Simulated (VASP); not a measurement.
Given:

```
CELL_PARAMETERS angstrom
      3.58833     0.00000     0.00000
     -1.79416     3.10758     0.00000
      0.00000     0.00000     5.50147
ATOMIC_POSITIONS crystal
  Ho 0.33333 0.66667 0.25000
  Ho 0.66667 0.33333 0.75000
```

These are PBE GGA, VASP's PBE PAW potentials (set 64) (plane waves; VASP 6.6.1) values and carry that method's errors. Settings: 300 eV cut-off, 11×11×7 Γ-centred mesh, Gaussian smearing of 0.050 eV, potentials Ho.

At this cut-off the stress carries a Pulay error, which pulls relaxed volumes low. The run starts ferromagnetic and is collinear, without spin–orbit coupling, so its moments are spin only. The 4f electrons are in the valence, with no Hubbard U.

**Question.** What does the run give for the cell moment, energy per atom (σ→0), pressure, band gap (on the k-mesh) with the smallest direct gap where there is one?

**Answer.** 
| Property | Result |
|---|---|
| band gap (on the k-mesh) | none (metal, semimetal or under 0.01 eV) |
| cell moment | 7.29 μB |
| energy per atom (σ→0) | -6405 meV/atom |
| pressure | 2.01 GPa |

**Question.** Give the moment on each site (PAW-sphere projection).

**Answer.** 
```
site  moment (μB)
----  -----------
Ho1          3.50
Ho2          3.50
```

Plain PBE leaves partly filled 4f bands at the Fermi level here, a known failure for lanthanide metals, on which the moment and pressure rest. The large orbital moment of Ho is missing too.

Only energy differences to runs with the same potentials and settings are physical.

The structure comes from a computed database's Ho entry; how it stands against other phases isn't given here. The cell was not relaxed at this level.
